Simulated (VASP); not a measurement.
# Li3Ag (Pm-3m) in VASP: notebook

Runs on Li3Ag. Level: r2SCAN. Tasks: single point.

All numbers are computed with VASP 6.6.1; they aren't measurements. Logs are shortened: lines on timing, memory, paths and dates and some standing lists are left out, and cuts for length are marked.

### Step 1. The cell of the first run

Symmetry: Pm-3m, No. 221, cubic system. Conventional cell: a = 4.020 Å, b = 4.020 Å, c = 4.020 Å, α = 90.00°, β = 90.00°, γ = 90.00°. Within 3.7 Å of Li (site symmetry 4/mmm) lie 8 Li at 2.84 Å and 4 Ag at 2.84 Å. Ag (site symmetry m-3m) has 12 Li at 2.84 Å within 3.7 Å.

### Step 2. Single point, r2SCAN

Contents of POSCAR:

```
Li3Ag
1.0
    4.0201804125      0.0000000000      0.0000000000
    0.0000000000      4.0201804125      0.0000000000
    0.0000000000      0.0000000000      4.0201804125
Li Ag
3 1
Direct
    0.0000000000      0.5000000000      0.5000000000
    0.5000000000      0.0000000000      0.5000000000
    0.5000000000      0.5000000000      0.0000000000
    0.0000000000      0.0000000000      0.0000000000
```

Contents of INCAR.step1:

```
  ALGO = Normal
  EDIFF = 1E-4
  ENCUT = 520
  GGA = PE
  ISMEAR = 0
  LASPH = T
  LCHARG = F
  LREAL = F
  LWAVE = T
  NBANDS = 18
  NELM = 60
  PREC = Accurate
  SIGMA = 0.1
```

Contents of INCAR.step2:

```
  ALGO = Normal
  EDIFF = 1E-7
  ENCUT = 520
  ISIF = 2
  ISMEAR = 0
  ISTART = 1
  LASPH = T
  LCHARG = F
  LMIXTAU = T
  LREAL = F
  LWAVE = F
  METAGGA = R2SCAN
  NBANDS = 18
  NELM = 60
  PREC = Accurate
  SIGMA = 0.1
```

Contents of KPOINTS:

```
k-points
0
Gamma
  4 4 4
```

Potentials or basis: VASP PAW PBE potentials, release 64 (Li_sv, Ag).

On the command line:

```sh
cat potpaw_PBE.64/Li_sv/POTCAR potpaw_PBE.64/Ag/POTCAR > POTCAR
cp INCAR.step1 INCAR
mpirun -np 1 vasp_std > vasp.out
cp INCAR.step2 INCAR
mpirun -np 1 vasp_std > vasp.out
```

OUTCAR:

```text
EDIFF = 1E-7
   ENCUT = 520
   ISIF = 2
   ISMEAR = 0
   ISTART = 1
   LASPH = T
   LREAL = F
   METAGGA = R2SCAN
   NELM = 60
   PREC = Accurate

 ion  position               nearest neighbor table
   1  0.000  0.500  0.500-   4 2.84   4 2.84   4 2.84   4 2.84
   2  0.500  0.000  0.500-   4 2.84   4 2.84   4 2.84   4 2.84
   3  0.500  0.500  0.000-   4 2.84   4 2.84   4 2.84   4 2.84
   4  0.000  0.000  0.000-   1 2.84   2 2.84   3 2.84   1 2.84   2 2.84   1 2.84   3 2.84   1 2.84
                             2 2.84   3 2.84   2 2.84   3 2.84

  LATTYP: Found a simple cubic cell.
 ALAT       =     4.0201804125

  Lattice vectors:

 A1 = (   4.0201804125,   0.0000000000,   0.0000000000)
 A2 = (   0.0000000000,   4.0201804125,   0.0000000000)
 A3 = (   0.0000000000,   0.0000000000,   4.0201804125)

Analysis of symmetry for initial positions (statically):
=====================================================================
 Subroutine PRICEL returns:
 Original cell was already a primitive cell.

 Routine SETGRP: Setting up the symmetry group for a
 simple cubic supercell.

 Subroutine GETGRP returns: Found 48 space group operations
 (whereof 48 operations were pure point group operations)
 out of a pool of 48 trial point group operations.

The static configuration has the point symmetry O_h .

Analysis of symmetry for dynamics (positions and initial velocities):
=====================================================================
 Subroutine PRICEL returns:
 Original cell was already a primitive cell.

 Routine SETGRP: Setting up the symmetry group for a
 simple cubic supercell.

 Subroutine GETGRP returns: Found 48 space group operations
 (whereof 48 operations were pure point group operations)
 out of a pool of 48 trial point group operations.

The dynamic configuration has the point symmetry O_h .

 Subroutine INISYM returns: Found 48 space group operations
 (whereof 48 operations are pure point group operations),
 and found     1 'primitive' translations

----------------------------------------------------------------------------------------

                                     Primitive cell

  volume of cell :      64.9736

  direct lattice vectors                    reciprocal lattice vectors
     4.020180413  0.000000000  0.000000000     0.248745056  0.000000000  0.000000000
     0.000000000  4.020180413  0.000000000     0.000000000  0.248745056  0.000000000
     0.000000000  0.000000000  4.020180413     0.000000000  0.000000000  0.248745056

  length of vectors
     4.020180413  4.020180413  4.020180413     0.248745056  0.248745056  0.248745056

  position of ions in fractional coordinates (direct lattice)
     0.000000000  0.500000000  0.500000000
     0.500000000  0.000000000  0.500000000
     0.500000000  0.500000000  0.000000000
     0.000000000  0.000000000  0.000000000

  ion indices of the primitive-cell ions
   primitive index   ion index
                 1           1
                 2           2
                 3           3
                 4           4

----------------------------------------------------------------------------------------

 KPOINTS: k-points

Automatic generation of k-mesh.
 Grid dimensions read from file:
 generate k-points for:    4    4    4

 Generating k-lattice:

  Cartesian coordinates                     Fractional coordinates (reciprocal lattice)
     0.062186264  0.000000000  0.000000000     0.250000000  0.000000000  0.000000000
     0.000000000  0.062186264  0.000000000     0.000000000  0.250000000  0.000000000
     0.000000000  0.000000000  0.062186264     0.000000000  0.000000000  0.250000000

  Length of vectors
     0.062186264  0.062186264  0.062186264

  Shift w.r.t. Gamma in fractional coordinates (k-lattice)
     0.000000000  0.000000000  0.000000000

 Subroutine IBZKPT returns following result:
 ===========================================

 Found     10 irreducible k-points:

 Following reciprocal coordinates:
            Coordinates               Weight
  0.000000  0.000000  0.000000      1.000000
  0.250000  0.000000  0.000000      6.000000
  0.500000  0.000000  0.000000      3.000000
  0.250000  0.250000  0.000000     12.000000
  0.500000  0.250000  0.000000     12.000000
  0.500000  0.500000  0.000000      3.000000
  0.250000  0.250000  0.250000      8.000000
  0.500000  0.250000  0.250000     12.000000
  0.500000  0.500000  0.250000      6.000000
  0.500000  0.500000  0.500000      1.000000
   k-points           NKPTS =     10   k-points in BZ     NKDIM =     10   number of bands    NBANDS=     18
   number of dos      NEDOS =    301   number of ions     NIONS =      4
   total plane-waves  NPLWV =  27000
   dimension x,y,z NGX =    30 NGY =   30 NGZ =   30
   dimension x,y,z NGXF=    60 NGYF=   60 NGZF=   60
   ions per type =               3   1
   NGX,Y,Z   is equivalent  to a cutoff of  12.41, 12.41, 12.41 a.u.
   NGXF,Y,Z  is equivalent  to a cutoff of  24.81, 24.81, 24.81 a.u.
 SYSTEM =  unknown system
   PREC   = accura    normal or accurate (medium, high low for compatibility)
   ISTART =      1    job   : 0-new  1-cont  2-samecut
   ICHARG =      0    charge: 1-file 2-atom 10-const
   ISPIN  =      1    spin polarized calculation?
   LNONCOLLINEAR =      F non collinear calculations
   LSORBIT =      F    spin-orbit coupling
   LASPH  =      T    aspherical Exc in radial PAW
   ENCUT  =  520.0 eV  38.22 Ry    6.18 a.u.   7.47  7.47  7.47*2*pi/ulx,y,z
   NELM   =     60;   NELMIN=  2; NELMDL=  0     # of ELM steps
   EDIFF  = 0.1E-06   stopping-criterion for ELM
   LREAL  =      F    real-space projection
   EDIFFG = 0.1E-05   stopping-criterion for IOM
   NSW    =      0    number of steps for IOM
   IBRION =     -1    ionic relax: 0-MD 1-quasi-New 2-CG
   NFREE  =      0    steps in history (QN), initial steepest desc. (CG)
   ISIF   =      2    stress and relaxation
   ISYM   =      2    0-nonsym 1-usesym 2-fastsym
   POTIM  = 0.5000    time-step for ionic-motion
   TEBEG  =    0.0;   TEEND  =   0.0 temperature during run
   PSTRESS=    0.0 pullay stress
   NELECT =      20.0000    total number of electrons
   NUPDOWN=      -1.0000    fix difference up-down
   EMIN   =  10.00;   EMAX   =-10.00  energy-range for DOS
   EFERMI =   0.00;   METHOD = LEGACY
   ISMEAR =     0;   SIGMA  =   0.10  broadening in eV -4-tet -1-fermi 0-gaus
   EFERMI_NEDOS =   21; number of points for ismear=-14 and -15
   IALGO  =     38    algorithm
   IMIX   =      4    mixing-type and parameters
     AMIX     =   0.40;   BMIX     =  1.00
     AMIX_MAG =   1.60;   BMIX_MAG =  1.00
  volume/ion in A,a.u.               =      16.24       109.62
  Fermi-wavevector in a.u.,A,eV,Ry     =   1.105366  2.088838 16.624049  1.221833
  Thomas-Fermi vector in A             =   2.241852
   LORBIT       =      0    0 simple, 1 ext, 2 COOP (PROOUT), +10 PAW based schemes
   METAGGA = R2SCAN    functional components
   LHFCALC =     F    Hartree Fock is set to
   AEXX    =    0.0000 exact exchange contribution
   IVDW    =     0    specifies the selected vdW correction
   LEPSILON=     F    determine dielectric tensor
   LRPA    =     F    only Hartree local field effects (RPA)
 non-spin polarized calculation
 Gauss-broadening in eV      SIGMA  =   0.10
  energy-cutoff  :      520.00
  volume of cell :       64.97
 maximum number of plane-waves:      1763
 NGX is ok and might be reduce to    30
   NGX = 15   NGY = 15   NGZ = 15

 number of electron      19.9999962 magnetization

 Free energy of the ion-electron system (eV)
  ---------------------------------------------------
  ext. energy  EPLUGINS =         0.00000000
  ---------------------------------------------------
  free energy    TOTEN  =       -28.88702084 eV

  energy without entropy =      -28.87210770  energy(sigma->0) =      -28.87956427

 E-fermi :   3.1833     XC(G=0):  -9.4878

 val. band max:        3.1089673581   @ k =   0.5000   0.5000   0.2500
 cond. band min:       3.2111349719   @ k =   0.2500   0.2500   0.0000
 fundamental gap:      0.1021676138
 Fermi energy:         3.1833115565

 k-point     1 :       0.0000    0.0000    0.0000
  band No.  band energies     occupation
      1     -44.5487      2.00000
      2     -44.5052      2.00000
      3     -44.5052      2.00000
      4      -2.2943      2.00000
      5      -1.9258      2.00000
      6      -1.9258      2.00000
[... 10 lines left out ...]
     17      13.4913      0.00000
     18      13.4913      0.00000

 k-point     2 :       0.2500    0.0000    0.0000
  band No.  band energies     occupation
      1     -44.5432      2.00000
      2     -44.5106      2.00000
      3     -44.5050      2.00000
      4      -2.0079      2.00000
      5      -1.9398      2.00000
      6      -1.6627      2.00000
[... 10 lines left out ...]
     17      12.4792      0.00000
     18      14.0124      0.00000

 k-point     3 :       0.5000    0.0000    0.0000
  band No.  band energies     occupation
      1     -44.5339      2.00000
      2     -44.5195      2.00000
      3     -44.5050      2.00000
      4      -1.9538      2.00000
      5      -1.9176      2.00000
      6      -1.7656      2.00000
[... 10 lines left out ...]
     17      13.4437      0.00000
     18      14.4418      0.00000

 k-point     4 :       0.2500    0.2500    0.0000
  band No.  band energies     occupation
      1     -44.5381      2.00000
      2     -44.5122      2.00000
      3     -44.5081      2.00000
      4      -1.9559      2.00000
      5      -1.8024      2.00000
      6      -1.6993      2.00000
[... 10 lines left out ...]
     17      12.1745      0.00000
     18      12.9434      0.00000

 k-point     5 :       0.5000    0.2500    0.0000
  band No.  band energies     occupation
      1     -44.5296      2.00000
      2     -44.5193      2.00000
      3     -44.5090      2.00000
      4      -1.9498      2.00000
      5      -1.9094      2.00000
      6      -1.7427      2.00000
[... 10 lines left out ...]
     17      13.2793      0.00000
     18      14.3375      0.00000

 k-point     6 :       0.5000    0.5000    0.0000
  band No.  band energies     occupation
      1     -44.5192      2.00000
      2     -44.5191      2.00000
      3     -44.5191      2.00000
      4      -2.0300      2.00000
      5      -1.9567      2.00000
      6      -1.7198      2.00000
[... 10 lines left out ...]
     17      13.0785      0.00000
     18      13.4833      0.00000

 k-point     7 :       0.2500    0.2500    0.2500
  band No.  band energies     occupation
      1     -44.5339      2.00000
      2     -44.5120      2.00000
      3     -44.5120      2.00000
      4      -1.8116      2.00000
      5      -1.7300      2.00000
      6      -1.7300      2.00000
[... 10 lines left out ...]
     17      13.8158      0.00000
     18      14.3460      0.00000

 k-point     8 :       0.5000    0.2500    0.2500
  band No.  band energies     occupation
      1     -44.5264      2.00000
      2     -44.5192      2.00000
      3     -44.5119      2.00000
      4      -1.8885      2.00000
      5      -1.8174      2.00000
      6      -1.7159      2.00000
[... 10 lines left out ...]
     17      14.5613      0.00000
     18      14.6199      0.00000

 k-point     9 :       0.5000    0.5000    0.2500
  band No.  band energies     occupation
      1     -44.5191      2.00000
      2     -44.5191      2.00000
      3     -44.5191      2.00000
      4      -1.9520      2.00000
      5      -1.7967      2.00000
      6      -1.7967      2.00000
[... 10 lines left out ...]
     17      16.4037      0.00000
     18      16.4037      0.00000

 k-point    10 :       0.5000    0.5000    0.5000
  band No.  band energies     occupation
      1     -44.5190      2.00000
      2     -44.5190      2.00000
      3     -44.5190      2.00000
      4      -1.8692      2.00000
      5      -1.8692      2.00000
      6      -1.8692      2.00000
[... 10 lines left out ...]
     17      19.0020      0.00000
     18      19.0020      0.00000

------------------------ aborting loop because EDIFF is reached ----------------------------------------

  FORCE on cell =-STRESS in cart. coord.  units (eV):
  Direction    XX          YY          ZZ          XY          YZ          ZX
  --------------------------------------------------------------------------------------
  -------------------------------------------------------------------------------------
  Total        0.0805937      0.0805937      0.0805937      0.0000000      0.0000000     -0.0000000
  in kB        1.9873522      1.9873522      1.9873522      0.0000000      0.0000000     -0.0000000
  external PRESSURE =       1.9873522 kB  Pullay stress =       0.0000000 kB

 VOLUME and BASIS-vectors are now :
 -----------------------------------------------------------------------------
  energy-cutoff  :      520.00
  volume of cell :       64.97
      direct lattice vectors                 reciprocal lattice vectors
     4.020180413  0.000000000  0.000000000     0.248745056  0.000000000  0.000000000
     0.000000000  4.020180413  0.000000000     0.000000000  0.248745056  0.000000000
     0.000000000  0.000000000  4.020180413     0.000000000  0.000000000  0.248745056

 POSITION                                       TOTAL-FORCE (eV/Angst)
 -----------------------------------------------------------------------------------
      0.00000      2.01009      2.01009         0.000000      0.000000      0.000000
      2.01009      0.00000      2.01009         0.000000      0.000000      0.000000
      2.01009      2.01009      0.00000         0.000000      0.000000      0.000000
      0.00000      0.00000      0.00000         0.000000      0.000000      0.000000
 -----------------------------------------------------------------------------------
    total drift:                                0.000000      0.000000     -0.000000

  FREE ENERGIE OF THE ION-ELECTRON SYSTEM (eV)
  ---------------------------------------------------
  free  energy   TOTEN  =       -28.8870208393 eV

  energy  without entropy=      -28.8721077022  energy(sigma->0) =      -28.87956427
```

Run time: 57 s. Hardware: 1 thread of AMD EPYC 7R43 (Zen 3), shared host; peak memory 0.13 GiB.

What came out:

| Item | Value |
| --- | --- |
| Free energy | -28.8870 eV |
| Band gap on the k mesh | zero (band 10 reaches 5.02 eV, above the bottom of band 11 at 2.43 eV) |

Levels at points of the mesh, in eV from the Fermi level:
| k point | band 6 | band 7 | band 8 | band 9 | band 10 | band 11 | band 12 | band 13 | band 14 | band 15 |
| --- | --- | --- | --- | --- | --- | --- | --- | --- | --- | --- |
| (0.00, 0.00, 0.00) | -5.11 | -4.74 | -4.74 | -4.74 | 1.84 | 1.84 | 1.84 | 4.69 | 7.53 | 7.53 |
| (0.50, 0.00, 0.00) | -4.95 | -4.95 | -4.72 | -3.54 | -2.51 | 4.48 | 4.48 | 5.14 | 5.14 | 5.36 |
| (0.50, 0.50, 0.00) | -4.90 | -4.90 | -4.54 | -2.01 | -0.75 | -0.75 | 0.05 | 6.62 | 7.59 | 7.91 |
| (0.50, 0.50, 0.50) | -5.05 | -4.53 | -4.53 | -0.23 | -0.23 | -0.23 | -0.21 | 0.73 | 5.14 | 5.14 |

Caveat: the k points lie up to 0.39 Å⁻¹ apart; the cutoff is under 1.25 times the usual one of these potentials, so pressure, stress and relaxed cells hold a basis-set (Pulay) error; the PAW data sets were made with another functional, which shifts forces and pressure a little.

[end of part 1 of 2]
